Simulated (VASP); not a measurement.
Wanted: the native input for a VASP 6.6.1 run.

- Task: single point
- Functional: r2SCAN
- Potentials or basis: VASP PAW PBE potentials, release 64 (Ca_sv, Zr_sv, N)
- Cutoff: 520 eV
- k mesh: 12 × 12 × 4
- Occupations: gaussian, width 0.01 eV
- Spin: no spin polarisation
- Dipole correction: no
- Further INCAR settings: ALGO = Normal; EDIFF = 1e-07; NBANDS = 24

Crystal: CaZrN2.

```xyz
4
Lattice="3.6260 0.0000 0.0000 -1.8130 3.1402 0.0000 0.0000 0.0000 5.8308" Properties=species:S:1:pos:R:3 pbc="T T T"
Ca    0.0000    2.0935   -0.0820
Zr    1.8130    1.0467    2.9700
N     0.0000    2.0935    2.4157
N     1.8130    1.0467    4.9002
```

The cell was built by a generator and needn't be a form met in nature.

The cell isn't the ideal one: epitaxial_xy strain -2.0%.

The input as run:

POSCAR

```
CaZrN2
1.0
    3.6259868478      0.0000000000      0.0000000000
   -1.8129934239      3.1401967239      0.0000000000
    0.0000000000      0.0000000000      5.8307852545
Ca Zr N
1 1 2
Direct
    0.3333333333      0.6666666667     -0.0140576723
    0.6666666667      0.3333333333      0.5093702099
    0.3333333333      0.6666666667      0.4142937835
    0.6666666667      0.3333333333      0.8403936790
```

INCAR.step1

```
SYSTEM = CaZrN2
PREC = Accurate
ENCUT = 520
ISMEAR = 0
SIGMA = 0.01
LREAL = .FALSE.
LASPH = .TRUE.
NELM = 100
NBANDS = 24
GGA = PE
ALGO = Normal
EDIFF = 1E-4
LWAVE = .TRUE.
LCHARG = .FALSE.
```

INCAR.step2

```
SYSTEM = CaZrN2
PREC = Accurate
ENCUT = 520
EDIFF = 1E-7
ISMEAR = 0
SIGMA = 0.01
LREAL = .FALSE.
LASPH = .TRUE.
NELM = 100
ALGO = Normal
ISIF = 2
LWAVE = .FALSE.
LCHARG = .TRUE.
METAGGA = R2SCAN
LMIXTAU = .TRUE.
LELF = .TRUE.
LVHAR = .TRUE.
NBANDS = 24
ISTART = 1
```

KPOINTS

```
regular mesh
0
G
  12 12 4
  0 0 0
```

Potentials or basis: VASP PAW PBE potentials, release 64 (Ca_sv, Zr_sv, N).

The run is started by

```sh
$ cat potpaw_PBE.64/Ca_sv/POTCAR potpaw_PBE.64/Zr_sv/POTCAR potpaw_PBE.64/N/POTCAR > POTCAR
$ cp INCAR.step1 INCAR
$ mpirun -np 1 vasp_std > vasp.out
$ cp INCAR.step2 INCAR
$ mpirun -np 1 vasp_std > vasp.out
```

It gave:

The pressure is 2.8 GPa. The largest force is 0.084 eV/Å and the band gap on the k mesh is 2.40 eV, indirect (least direct gap 2.42 eV).

Caveat: the PAW data sets were made with another functional, which shifts forces and pressure a little.

Wall time 3.4 min on 1 thread of Intel(R) Xeon(R) 6975P-C (Granite Rapids), on a shared host, peak memory 0.27 GiB.
